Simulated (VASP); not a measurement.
OSZICAR of a VASP run on GeP$_{3}$ (atoms displaced from the space group 166 structure):

### OSZICAR
```
       N       E                     dE             d eps       ncg     rms          rms(c)
DAV:   1     0.408699491835E+03    0.40870E+03   -0.19703E+04  1138   0.220E+03
DAV:   2     0.256993535327E+02   -0.38300E+03   -0.37522E+03   968   0.580E+02
DAV:   3    -0.415335313664E+02   -0.67233E+02   -0.66181E+02  1166   0.153E+02
DAV:   4    -0.447111697228E+02   -0.31776E+01   -0.31564E+01  1168   0.382E+01
DAV:   5    -0.447982895635E+02   -0.87120E-01   -0.86875E-01  1256   0.626E+00    0.138E+01
DAV:   6    -0.443647550464E+02    0.43353E+00   -0.89535E-01  1264   0.555E+00    0.784E+00
DAV:   7    -0.442836466952E+02    0.81108E-01   -0.47818E-01  1280   0.303E+00    0.163E+00
DAV:   8    -0.442779136359E+02    0.57331E-02   -0.71699E-02  1190   0.161E+00    0.570E-01
DAV:   9    -0.442779838527E+02   -0.70217E-04   -0.58564E-03  1168   0.421E-01    0.203E-01
DAV:  10    -0.442779511000E+02    0.32753E-04   -0.67011E-04  1204   0.118E-01    0.871E-02
DAV:  11    -0.442779687195E+02   -0.17619E-04   -0.93073E-05  1200   0.576E-02    0.205E-02
DAV:  12    -0.442779653437E+02    0.33758E-05   -0.13893E-05  1054   0.180E-02    0.150E-02
DAV:  13    -0.442779668270E+02   -0.14833E-05   -0.58477E-06  1000   0.111E-02    0.555E-03
DAV:  14    -0.442779666108E+02    0.21619E-06   -0.11519E-06   636   0.598E-03
   1 F= -.44277967E+02 E0= -.44242700E+02  d E =-.705324E-01
```

Q: Which electronic solver shows in the log?

A: It is blocked Davidson (ALGO = Normal, or the opening steps of other solvers). The INCAR had ALGO = Normal.

Q: Can the final energy be trusted as converged?

A: Self-consistency was reached. It stopped with EDIFF = 1E-6, NELM = 100 (PBEsol GGA, plane waves, VASP's PBE PAW potentials (set 64)).

The structure comes from a measured GeP3 entry of the Crystallography Open Database, whose conditions weren't checked. The cell was not relaxed at this level, atoms are displaced from their ideal sites. The k-mesh is coarse (spacing up to 0.40 per Å, 2π included), so the numbers may not be converged in it.
